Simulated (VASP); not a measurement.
Level of theory: PBE GGA, VASP's PBE PAW potentials (set 64) (plane waves; VASP).

VASP input:

### INCAR
```
SYSTEM = CuI
PREC = Accurate
ENCUT = 300
EDIFF = 1E-6
NELM = 100
ALGO = Normal
LREAL = .FALSE.
LASPH = .TRUE.
ISMEAR = -1
SIGMA = 0.01
GGA = PE
LMAXMIX = 4
LWAVE = .FALSE.
LCHARG = .FALSE.
ISIF = 2
```

**KPOINTS**
```
Automatic mesh
0
Gamma
6 6 6
0 0 0
```

POSCAR:
```
CuI
4.2779960
  0.0000000000   0.7071067855   0.7071067855
  0.7071067855   0.0000000000   0.7071067855
  0.7071067855   0.7071067855   0.0000000000
Cu I
1 1
Cartesian
  0.0012904699   0.0028531759   0.0033516862
  0.3522629229   0.3507002169   0.3502017066
```

POTCAR, in this order: Cu I (PBE.64 set). Program: vasp_std.

Output of the run:

**OSZICAR**
```
       N       E                     dE             d eps       ncg     rms          rms(c)
DAV:   1     0.883856761582E+02    0.88386E+02   -0.57573E+03  2917   0.946E+02
DAV:   2    -0.587586917494E+00   -0.88973E+02   -0.83130E+02  2937   0.224E+02
DAV:   3    -0.561513967790E+01   -0.50276E+01   -0.49688E+01  3943   0.620E+01
DAV:   4    -0.577530816599E+01   -0.16017E+00   -0.16011E+00  3813   0.107E+01
DAV:   5    -0.577803165002E+01   -0.27235E-02   -0.27234E-02  3989   0.130E+00    0.526E+00
DAV:   6    -0.569994535095E+01    0.78086E-01   -0.35227E+00  3025   0.506E+01    0.343E+00
DAV:   7    -0.555724921234E+01    0.14270E+00   -0.79004E-01  3037   0.299E+01    0.171E+00
DAV:   8    -0.556000751400E+01   -0.27583E-02   -0.48373E-02  4159   0.361E+00    0.479E-01
DAV:   9    -0.555695375537E+01    0.30538E-02   -0.15394E-02  3594   0.368E+00    0.136E-01
DAV:  10    -0.555711805064E+01   -0.16430E-03   -0.71150E-04  3527   0.260E-01    0.642E-02
DAV:  11    -0.555716058343E+01   -0.42533E-04   -0.37509E-04  3622   0.554E-01    0.296E-02
DAV:  12    -0.555715838904E+01    0.21944E-05   -0.32948E-05  4577   0.112E-01    0.260E-02
DAV:  13    -0.555715703764E+01    0.13514E-05   -0.16760E-06  2668   0.360E-02    0.139E-02
DAV:  14    -0.555715688871E+01    0.14893E-06   -0.88905E-06  4366   0.715E-02
   1 F= -.55571569E+01 E0= -.55571569E+01  d E =-.418060E-12
```

**OUTCAR**
```
------------------------ aborting loop because EDIFF is reached ----------------------------------------
  FORCE on cell =-STRESS in cart. coord.  units (eV):
  Direction    XX          YY          ZZ          XY          YZ          ZX
  --------------------------------------------------------------------------------------
  Total        0.0529810      0.0515761      0.0508667      0.1045901      0.0503370      0.0905763
  in kB        1.5332897      1.4926313      1.4721029      3.0268787      1.4567715      2.6213145
  external PRESSURE =       1.4993413 kB  Pullay stress =       0.0000000 kB
  volume of cell :       55.36
      direct lattice vectors                 reciprocal lattice vectors
     0.000000000  3.025000000  3.025000000    -0.165289256  0.165289256  0.165289256
     3.025000000  0.000000000  3.025000000     0.165289256 -0.165289256  0.165289256
     3.025000000  3.025000000  0.000000000     0.165289256  0.165289256 -0.165289256
  FREE ENERGIE OF THE ION-ELECTRON SYSTEM (eV)
  ---------------------------------------------------
  free  energy   TOTEN  =        -5.5571568887 eV

  energy  without entropy=       -5.5571568887  energy(sigma->0) =       -5.55715689
```
(Selected blocks of OUTCAR.)

At this cut-off the stress carries a Pulay error, which pulls relaxed volumes low.

The structure is a typed CuI crystal. The cell was not relaxed at this level, atoms are displaced from their ideal sites.
